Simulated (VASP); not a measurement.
Input:

```xyz
2
Lattice="0.0000 2.4670 2.4670 2.4670 0.0000 2.4670 2.4670 2.4670 0.0000" Properties=species:S:1:pos:R:3 pbc="T T T"
Eu     0.0000     0.0000     0.0000
O      2.4670     2.4670     2.4670
```

All values below come from RPBE GGA, VASP's PBE PAW potentials (set 64) (plane waves; VASP). Settings: 520 eV cut-off, 9×9×9 Γ-centred mesh, Gaussian smearing of 0.050 eV, potentials Eu_2 O.

The 4f electrons are frozen in the core of the lanthanide potential, so 4f levels, which can set the real gap, and their magnetism are missing.

Problem. Give the stress tensor in GPa (positive for a compressed cell).

Solution. 
```
7.05  0.00  0.00
0.00  7.05  0.00
0.00  0.00  7.05
```
The pressure is its mean diagonal, 7.05 GPa.

The compound is EuO in the rock salt structure. This cell is one point of a volume scan, at 0.94 of the reference volume.
